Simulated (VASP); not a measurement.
OSZICAR of a VASP run on NbN (rock salt):

OSZICAR:
```
       N       E                     dE             d eps       ncg     rms          rms(c)
DAV:   1     0.125482819630E+03    0.12548E+03   -0.98232E+03  3802   0.138E+03
DAV:   2    -0.477419968915E+02   -0.17322E+03   -0.16727E+03  4580   0.483E+02
DAV:   3    -0.594302314730E+02   -0.11688E+02   -0.11247E+02  6414   0.962E+01
DAV:   4    -0.602031275489E+02   -0.77290E+00   -0.62830E+00  4953   0.189E+01
DAV:   5    -0.603019555531E+02   -0.98828E-01   -0.91382E-01  5507   0.482E+00    0.319E+01
DAV:   6    -0.184605972887E+02    0.41841E+02   -0.12254E+02  5140   0.801E+01    0.888E+00
DAV:   7    -0.248879366985E+02   -0.64273E+01   -0.23444E+01  5232   0.374E+01    0.103E+01
DAV:   8    -0.265776580411E+02   -0.16897E+01   -0.94967E-01  4695   0.110E+01    0.113E+01
DAV:   9    -0.221792828772E+02    0.43984E+01   -0.80386E+00  5819   0.239E+01    0.454E+00
DAV:  10    -0.218863434658E+02    0.29294E+00   -0.18427E+00  6262   0.152E+01    0.126E+00
DAV:  11    -0.222806485426E+02   -0.39431E+00   -0.27568E-01  5334   0.663E+00    0.504E-01
DAV:  12    -0.222983907372E+02   -0.17742E-01   -0.44450E-02  5783   0.279E+00    0.825E-01
DAV:  13    -0.222934366987E+02    0.49540E-02   -0.18757E-02  6170   0.186E+00    0.475E-01
DAV:  14    -0.222930507597E+02    0.38594E-03   -0.29512E-03  6196   0.677E-01    0.134E-01
DAV:  15    -0.222929670883E+02    0.83671E-04   -0.77192E-04  6202   0.274E-01    0.225E-02
DAV:  16    -0.222929731890E+02   -0.61008E-05   -0.67720E-05  4781   0.105E-01    0.159E-02
DAV:  17    -0.222929747604E+02   -0.15714E-05   -0.27201E-05  6949   0.494E-02    0.240E-02
DAV:  18    -0.222929844105E+02   -0.96501E-05   -0.18131E-05  5685   0.597E-02    0.877E-03
DAV:  19    -0.222929886319E+02   -0.42214E-05   -0.30390E-06  7159   0.154E-02    0.176E-03
DAV:  20    -0.222929880535E+02    0.57839E-06   -0.91837E-08  2767   0.455E-03    0.867E-04
DAV:  21    -0.222929883895E+02   -0.33599E-06   -0.77738E-08  2640   0.355E-03    0.675E-04
DAV:  22    -0.222929881710E+02    0.21852E-06   -0.13054E-08  2110   0.161E-03    0.157E-04
DAV:  23    -0.222929881320E+02    0.38922E-07   -0.38904E-09  2055   0.102E-03
   1 F= -.22292988E+02 E0= -.22292988E+02  d E =0.000000E+00
       N       E                     dE             ncg
```

Question: Which electronic solver shows in the log?

Answer: It is blocked Davidson (ALGO = Normal, or the opening steps of other solvers). The INCAR had ALGO = Normal.

Question: Can the final energy be trusted as converged?

Answer: The calculation finished and met its thresholds. It stopped with EDIFF = 1E-7, NELM = 100 (MS2 meta-GGA, plane waves, VASP's PBE PAW potentials (set 64)).

The compound is NbN in the rock salt structure, the cubic δ form, which competes with hexagonal ones. It was relaxed first.
